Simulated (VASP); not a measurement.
Method: PBEsol GGA, VASP's PBE PAW potentials (set 64) (plane waves; VASP).

A VASP calculation is set up with these files.

**INCAR**
```
# general
SYSTEM  = CdSe
PREC    = Accurate
ENCUT   = 480
LREAL   = F
LASPH   = T

# electronic loop
EDIFF   = 1E-7
NELM    = 100
ALGO    = Normal
LMAXMIX = 4

# smearing
ISMEAR  = 0
SIGMA   = 0.05

# functional
GGA     = PS

# ions
IBRION  = 2
NSW     = 40
ISIF    = 3
EDIFFG  = -0.01
PSTRESS = 50

# output
LWAVE   = F
LCHARG  = F
```

### POSCAR
```
CdSe
1
   -0.0000000000     3.0396860779     3.0396860779
    3.0396860779     0.0000000000     3.0396860779
    3.0396860779     3.0396860779    -0.0000000000
Cd Se
1 1
Direct
  0.0000000000   0.0000000000   0.0000000000
  0.2500000000   0.2500000000   0.2500000000
```

**KPOINTS**
```
Automatic mesh
0
Gamma
8 8 8
0 0 0
```

POTCAR, in this order: Cd Se (PBE.64 set). Program: vasp_std.

Energy and stress use the plane-wave basis of the starting cell.

Task: Predict the energy per atom (σ→0), volume per atom, band gap (on the k-mesh).

Result: 
```json
{
 "energy per atom (σ→0)": "-3.058 eV/atom",
 "band gap (on the k-mesh)": "0.63 eV",
 "volume_per_atom": "26.14 Å³/atom"
}
```

OSZICAR:
```
...
DAV:   3    -0.612082549129E+01    0.38000E-01   -0.90767E-02   819   0.374E+00    0.162E+00
DAV:   4    -0.611560319751E+01    0.52223E-02   -0.79891E-03   779   0.780E-01    0.303E-01
DAV:   5    -0.611526439104E+01    0.33881E-03   -0.12942E-03   869   0.575E-01    0.633E-02
DAV:   6    -0.611526675116E+01   -0.23601E-05   -0.19891E-04   774   0.166E-01    0.296E-02
DAV:   7    -0.611527165320E+01   -0.49020E-05   -0.55795E-06   859   0.189E-02    0.668E-03
DAV:   8    -0.611527188097E+01   -0.22777E-06   -0.69767E-07   819   0.130E-02    0.149E-03
DAV:   9    -0.611527195745E+01   -0.76485E-07   -0.79010E-08   582   0.272E-03
   3 F= -.44837939E+01 E0= -.44837939E+01  d E =-.600344E-01
```

The compound is CdSe in the zinc blende structure, whereas wurtzite is the usual form. This run relaxes the zinc blende cell under an external pressure of 5 GPa, at which real CdSe takes the rock salt structure. F and E0 in the last OSZICAR line include the pressure–volume term, while the energy per atom leaves it out. Symmetry was kept, so distortions that lower it aren't found.
